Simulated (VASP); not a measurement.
Method: PBEsol GGA, VASP's PBE PAW potentials (set 64) (plane waves; VASP).

Input for VASP

INCAR:
```
# general
SYSTEM  = PbI2
PREC    = Accurate
ENCUT   = 400
LREAL   = .FALSE.
LASPH   = .TRUE.

# electronic loop
EDIFF   = 1E-7
NELM    = 100
ALGO    = Normal
LMAXMIX = 4

# smearing
ISMEAR  = -5

# functional
GGA     = PS

# ions
ISIF    = 2

# output
LWAVE   = .FALSE.
LCHARG  = .TRUE.
LORBIT  = 11
NEDOS   = 601

# other
LEFG    = .TRUE.
```

File KPOINTS:
```
Automatic mesh
0
Gamma
7 7 7
0 0 0
```

File POSCAR:
```
PbI2
1
    2.2665991560     1.3086220464     7.0801437242
   -2.2665991560     1.3086220464     7.0801437242
    0.0000000000    -2.6172430835     7.0801437215
Pb I
1 2
Direct
  0.0000000000   0.0000000000   0.0000000000
  0.2453434153   0.2453434153   0.2453434153
  0.7546565847   0.7546565847   0.7546565847
```

POTCAR, in this order: Pb_d I (PBE.64 set). Program: vasp_std.

What VASP printed:

### OSZICAR
```
       N       E                     dE             d eps       ncg     rms          rms(c)
DAV:   1     0.213488642986E+03    0.21349E+03   -0.10300E+04  1584   0.111E+03
DAV:   2     0.924173725757E+01   -0.20425E+03   -0.20033E+03  1910   0.304E+02
DAV:   3    -0.888619227638E+01   -0.18128E+02   -0.17980E+02  2004   0.986E+01
DAV:   4    -0.948804509276E+01   -0.60185E+00   -0.60110E+00  2180   0.226E+01
DAV:   5    -0.949574891746E+01   -0.77038E-02   -0.77026E-02  1960   0.215E+00    0.372E+00
DAV:   6    -0.934113280945E+01    0.15462E+00   -0.39077E-01  1974   0.483E+00    0.243E+00
DAV:   7    -0.933460778824E+01    0.65250E-02   -0.15656E-01  1938   0.220E+00    0.930E-01
DAV:   8    -0.933452663702E+01    0.81151E-04   -0.20824E-02  1714   0.138E+00    0.223E-01
DAV:   9    -0.933459755593E+01   -0.70919E-04   -0.22018E-03  1728   0.385E-01    0.878E-02
DAV:  10    -0.933464501639E+01   -0.47460E-04   -0.23411E-04  1660   0.135E-01    0.235E-02
DAV:  11    -0.933465060061E+01   -0.55842E-05   -0.28402E-05  1962   0.337E-02    0.120E-02
DAV:  12    -0.933465032075E+01    0.27986E-06   -0.68338E-06  1720   0.183E-02    0.262E-03
DAV:  13    -0.933465036571E+01   -0.44953E-07   -0.56406E-07  1814   0.463E-03
   1 F= -.93346504E+01 E0= -.93346504E+01  d E =0.000000E+00
```

**OUTCAR**
```
------------------------ aborting loop because EDIFF is reached ----------------------------------------
  FORCE on cell =-STRESS in cart. coord.  units (eV):
  Direction    XX          YY          ZZ          XY          YZ          ZX
  --------------------------------------------------------------------------------------
  Total        0.0181016      0.0181016      0.0205751      0.0000000      0.0000000     -0.0000000
  in kB        0.2301688      0.2301689      0.2616196      0.0000000      0.0000000     -0.0000000
  external PRESSURE =       0.2406524 kB  Pullay stress =       0.0000000 kB
  volume of cell :      126.00
      direct lattice vectors                 reciprocal lattice vectors
     2.266599156  1.308622046  7.080143724     0.220594806  0.127360463  0.047080018
    -2.266599156  1.308622046  7.080143724    -0.220594806  0.127360463  0.047080018
     0.000000000 -2.617243084  7.080143721     0.000000000 -0.254720926  0.047080036
 POSITION                                       TOTAL-FORCE (eV/Angst)
 -----------------------------------------------------------------------------------
      0.00000      0.00000      0.00000         0.000000     -0.000000      0.000000
      0.00000      0.00000      5.21120         0.000000      0.000000      0.019322
      0.00000      0.00000     16.02923         0.000000     -0.000000     -0.019322
 -----------------------------------------------------------------------------------
    total drift:                                0.000000      0.000000      0.000000
  FREE ENERGIE OF THE ION-ELECTRON SYSTEM (eV)
  ---------------------------------------------------
  free  energy   TOTEN  =        -9.3346503657 eV

  energy  without entropy=       -9.3346503657  energy(sigma->0) =       -9.33465037

 total charge

# of ion       s       p       d       tot
------------------------------------------
    1        1.488   0.500   9.836  11.824
    2        1.513   2.751   0.012   4.276
    3        1.513   2.751   0.012   4.276
--------------------------------------------------
tot          4.515   6.001   9.859  20.376
```
(Selected blocks of OUTCAR.)

The structure comes from a measured PbI2 entry (R-3m) of the Crystallography Open Database, whose conditions weren't checked. It was relaxed first.
